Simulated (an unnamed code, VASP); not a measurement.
# InP (honeycomb InP, 3 layers, AB stacking): VASP beside the unnamed code, part 2 of 2

One calculation is typed for both programs; each brings its own data sets. How far apart do they land? Of the first pair: The structure shown is the start of the unnamed-code relaxation below; VASP solves that cell, so the two are compared at the walk's first step.

VASP 6.6.1 and the unnamed code.

So far: The starting structure; the unnamed code: relaxation, PBE with D3(BJ); VASP: single point, PBE with D3(BJ), start cell, pair 1.

## Step 3: VASP: single point, PBE with D3(BJ), start cell, pair 1 (continued)

Level of this step: PBE with D3(BJ); plane waves and PAW (P, In_d) (VASP).

Numbers of over 12 decimals in the logs are rounded to 6 here.

OUTCAR, selected parts (step 3):

```text
ion  position               nearest neighbor table
   1  0.667  0.333  0.339-   4 2.50   4 2.50   4 2.50
   2  0.000  0.000  0.490-   5 2.50   5 2.50   5 2.50
   3  0.667  0.333  0.641-   6 2.50   6 2.50   6 2.50   5 3.30
   4  0.333  0.667  0.359-   1 2.50   1 2.50   1 2.50
   5  0.667  0.333  0.510-   2 2.50   2 2.50   2 2.50   3 3.30
   6  0.333  0.667  0.661-   3 2.50   3 2.50   3 2.50

  LATTYP: Found a hexagonal cell.
 ALAT       =     4.2500000000
 C/A-ratio  =     5.9058823529

 Subroutine GETGRP returns: Found  6 space group operations
 (whereof  6 operations were pure point group operations)

The static configuration has the point symmetry C_3v.

 Found      7 irreducible k-points:

   k-points           NKPTS =      7   k-points in BZ     NKDIM =      7   number of bands    NBANDS=     33

   dimension x,y,z NGX =    28 NGY =   28 NGZ =  168
   dimension x,y,z NGXF=    56 NGYF=   56 NGZF=  336

   ENCUT  =  400.0 eV  29.40 Ry    5.42 a.u.   6.93  6.93 40.93*2*pi/ulx,y,z

   NELECT =      54.0000    total number of electrons

 k-points in reciprocal lattice and weights: Automatic mesh
   0.00000000  0.00000000  0.00000000       0.028
   0.16666667 -0.00000000  0.00000000       0.167
   0.33333333 -0.00000000  0.00000000       0.167
   0.50000000 -0.00000000  0.00000000       0.083
   0.16666667  0.16666667  0.00000000       0.167
   0.33333333  0.16666667  0.00000000       0.333
   0.33333333  0.33333333  0.00000000       0.056

 dipolmoment           0.000000      0.000000     -0.201272 electrons x Angstroem

 average (electrostatic) potential at core
       1 -88.2251       2 -88.5250       3 -89.5738       4-101.3954       5-101.7079
       6-102.6665

 E-fermi :  -0.7064

 k-point     1 :       0.0000    0.0000    0.0000
  band No.  band energies     occupation
    ...
     24      -1.2948      1.99998
     25      -1.2948      1.99998
     26      -0.9302      1.97747
     27      -0.9302      1.97747
     28      -0.8192      1.81021
     29       0.0248      0.00000
     30       0.2862      0.00000
     31       1.4306      0.00000
     32       2.8733      0.00000
     33       2.9822      0.00000

 k-point     2 :       0.1667   -0.0000    0.0000
  band No.  band energies     occupation
    ...
     23      -2.6787      2.00000
     24      -2.3572      2.00000
     25      -1.7004      2.00000
     26      -1.3771      2.00000
     27      -1.3008      1.99999
     28       0.1706      0.00000
     29       1.0980      0.00000
     30       1.5097      0.00000
     31       1.6620      0.00000
     32       2.7267      0.00000
    ...

 k-point     3 :       0.3333   -0.0000    0.0000
  band No.  band energies     occupation
    ...
     23      -3.2674      2.00000
     24      -2.3208      2.00000
     25      -1.9904      2.00000
     26      -1.8907      2.00000
     27      -1.0656      1.99848
     28       0.1560      0.00000
     29       0.8263      0.00000
     30       1.2815      0.00000
     31       1.7672      0.00000
     32       2.4968      0.00000
    ...

 Edisp (eV)   -1.26911

  Total      -1.78567    -1.78567    -1.67926     0.00000     0.00000     0.00000
  in kB      -7.28667    -7.28667    -6.85246     0.00000     0.00000     0.00000
  external pressure =       -7.14 kB  Pullay stress =        0.00 kB

  energy-cutoff  :      400.00
  volume of cell :      392.63
      direct lattice vectors                 reciprocal lattice vectors
     4.250000000  0.000000000  0.000000000     0.235294118  0.135847121  0.000000000
    -2.125000000  3.680608000  0.000000000     0.000000000  0.271694242  0.000000000
     0.000000000  0.000000000 25.100000000     0.000000000  0.000000000  0.039840637

 POSITION                                       TOTAL-FORCE (eV/Angst)
 -----------------------------------------------------------------------------------
      2.12500      1.22687      8.50000         0.000000     -0.000000      0.038538
      0.00000      0.00000     12.30000        -0.000000      0.000000     -0.148912
      2.12500      1.22687     16.10000        -0.000000      0.000000     -0.173638
      0.00000      2.45374      9.00000        -0.000000      0.000000      0.097717
      2.12500      1.22687     12.80000         0.000000     -0.000000      0.343318
      0.00000      2.45374     16.60000         0.000000     -0.000000     -0.157023
 -----------------------------------------------------------------------------------
    total drift:                                0.000001     -0.000024     -0.002682

  FREE ENERGIE OF THE ION-ELECTRON SYSTEM (eV)
  ---------------------------------------------------
  free  energy   TOTEN  =       -24.1249586184 eV

  energy  without entropy=      -24.1156224998  energy(sigma->0) =      -24.12029056

 vacuum level on the upper side and lower side of the slab         2.615         4.943

 total charge
# of ion       s       p       d       tot
------------------------------------------
    1        1.048   1.436   0.000   2.484
    2        1.047   1.442   0.000   2.490
    3        1.061   1.427   0.000   2.487
    4        0.869   0.658   9.881  11.408
    5        0.859   0.671   9.885  11.416
    6        0.889   0.659   9.878  11.427
--------------------------------------------------
tot          5.774   6.294  29.644  41.712

[... 3 further parts left out ...]
```

## Step 4: Comparison

Known differences besides the potentials themselves: the cutoff is 420 eV in the unnamed code and 400 eV in VASP. Total energies have different zeros and are not compared.

Forces (eV/Å; atoms numbered as in POSCAR):

```
atom       unnamed x, y, z          VASP x, y, z
  P1   0.000, 0.000, 0.037   0.000, 0.000, 0.039
  P2  0.000, 0.000, -0.152  0.000, 0.000, -0.149
  P3  0.000, 0.000, -0.178  0.000, 0.000, -0.174
 In4   0.000, 0.000, 0.099   0.000, 0.000, 0.098
 In5   0.000, 0.000, 0.348   0.000, 0.000, 0.343
 In6  0.000, 0.000, -0.154  0.000, 0.000, -0.157
```

The forces differ by 1.9 meV/Å r.m.s., which is 1.7 % of the r.m.s. force of 0.107 eV/Å (both taken over all components). Where the cell holds vacuum, a pressure given here is an average over it and none of the material.

## Step 5: unnamed code: relaxation, PBE with D3(BJ)

This run makes the geometry at which the two programs are then compared.

The structure compared here is the end of the unnamed-code relaxation.

This is the run of step 2 again, met here at its other cell.

## Step 6: VASP: single point, PBE with D3(BJ), cell relaxed in part, pair 2

The same cell, functional, mesh and smearing now go to VASP, with its own data sets.

Contents of INCAR:

```
SYSTEM = InP
PREC = Accurate
ENCUT = 500
EDIFF = 1E-06
NELM = 120
ISMEAR = -1
SIGMA = 0.05
LREAL = .FALSE.
ALGO = Normal
GGA = PE
IVDW = 12
NBANDS = 33
LORBIT = 11
LWAVE = .FALSE.
LCHARG = .FALSE.
ISIF = 2
LDIPOL = .TRUE.
IDIPOL = 3
DIPOL = 0.5 0.5 0.5
LVHAR = .TRUE.
LASPH = .TRUE.
GGA_COMPAT = .FALSE.
EFERMI = MIDGAP
NELMDL = -8
KPAR = 2
```

Contents of POSCAR:

```
InP
1.0
    4.2007449235      0.0000000000      0.0000000000
   -2.1003724618      3.6379518186      0.0000000000
    0.0000000000      0.0000000000     25.1000000000
P In
3 3
Direct
    0.6666666667      0.3333333333      0.3529326312
    0.0000000000      0.0000000000      0.4853240090
    0.6666666667      0.3333333333      0.6235123684
    0.3333333333      0.6666666667      0.3761964069
    0.6666666667      0.3333333333      0.5134862952
    0.3333333333      0.6666666667      0.6485482893
```

Contents of KPOINTS:

```
Automatic mesh
0
Gamma
6 6 1
0 0 0
```

Potentials, in the order of the species: P and In_d (PBE family, release 64).

Started as:

```sh
> mpirun -np 2 vasp_std
```

The log of the run:

```text
[... set-up lines as in an earlier step ...]
 entering main loop
       N       E                     dE             d eps       ncg     rms          rms(c)
DAV:   1     0.445652709386E+03    0.44565E+03   -0.22385E+04   478   0.138E+03
DAV:   2     0.236738784131E+02   -0.42198E+03   -0.41519E+03   514   0.354E+02
DAV:   3    -0.230465129224E+02   -0.46720E+02   -0.46499E+02   596   0.154E+02
DAV:   4    -0.248688709254E+02   -0.18224E+01   -0.18191E+01   532   0.350E+01
[...]
DAV:  30    -0.228840203085E+02   -0.62729E-05   -0.64769E-06   383   0.720E-03    0.356E-03
DAV:  31    -0.228840309283E+02   -0.10620E-04   -0.22786E-05   428   0.101E-02    0.386E-03
DAV:  32    -0.228840306559E+02    0.27246E-06   -0.39409E-06   408   0.880E-03
   1 F= -.24305871E+02 E0= -.24302038E+02  d E =-.766663E-02
```

Parts of OUTCAR (step 6):

```text
 Edisp (eV)   -1.42184

  Total      -0.15076    -0.15076    -0.02491     0.00000     0.00000    -0.00000
  in kB      -0.62969    -0.62969    -0.10407     0.00000     0.00000    -0.00000
  external pressure =       -0.45 kB  Pullay stress =        0.00 kB

 POSITION                                       TOTAL-FORCE (eV/Angst)
 -----------------------------------------------------------------------------------
      2.10037      1.21265      8.85861         0.000000     -0.000000      0.003154
      0.00000      0.00000     12.18163         0.000000     -0.000000      0.011730
      2.10037      1.21265     15.65016        -0.000000      0.000000      0.005589
     -0.00000      2.42530      9.44253        -0.000000      0.000000     -0.006778
      2.10037      1.21265     12.88851        -0.000000      0.000000     -0.011299
     -0.00000      2.42530     16.27856         0.000000     -0.000000     -0.002395
 -----------------------------------------------------------------------------------
    total drift:                               -0.000000      0.000000     -0.000066

  FREE ENERGIE OF THE ION-ELECTRON SYSTEM (eV)
  ---------------------------------------------------
  free  energy   TOTEN  =       -24.3058711237 eV

  energy  without entropy=      -24.2982044922  energy(sigma->0) =      -24.30203781

[... 1 part as in an earlier step ...]

[... 2 further parts left out ...]
[key lines of the parts left out:]
E-fermi :  -0.4746
```

## Step 7: Side by side

What differs besides the data sets and the points named for the pairs above, as far as they apply: the cutoff is 420 eV in the unnamed code and 500 eV in VASP; the unnamed code's pressure holds a Pulay correction, VASP's none. Total energies have different zeros and are not compared.

The two programs side by side:

```
              quantity  unnamed  VASP  difference
        pressure (GPa)   -0.02  -0.05       +0.03
gap on the k mesh (eV)   0.200  0.206      -0.006
```

The largest component of a force difference here is 8 meV/Å. A gap on the mesh is an upper bound, since the band edges may lie between its points. Where the cell holds vacuum, a pressure given here is an average over it and none of the material.

## Step 8: Outcome

```
r.m.s. force difference (single point, PBE with D3(BJ), start cell, pair 1)                   : 1.9 meV/Å
difference in gap on the k mesh (single point, PBE with D3(BJ), cell relaxed in part, pair 2) : -0.0058 eV
```

The r.m.s. force difference is 1.9 meV/Å (single point, PBE with D3(BJ), start cell, pair 1), within the 12 meV/Å picked in this series as the mark of a large difference. Such differences can come from data sets, numerical settings and the points named under the comparisons, not from the functional's error against experiment.

[Lines on the potential files, build, host, timing and source positions are cut from VASP's logs without a mark.]

[Logs are printed without paths, hosts, clocks, repeated set-up lines and the standing remarks that a program may print on its own settings, such as how far it seeks lower states.]

[Hosts, paths, dates, database ids (printed as entryN), source tags and the programs' standing remarks are cut or masked in the printed files.]

[VASP runs that did not converge can be left out without a line of their own.]
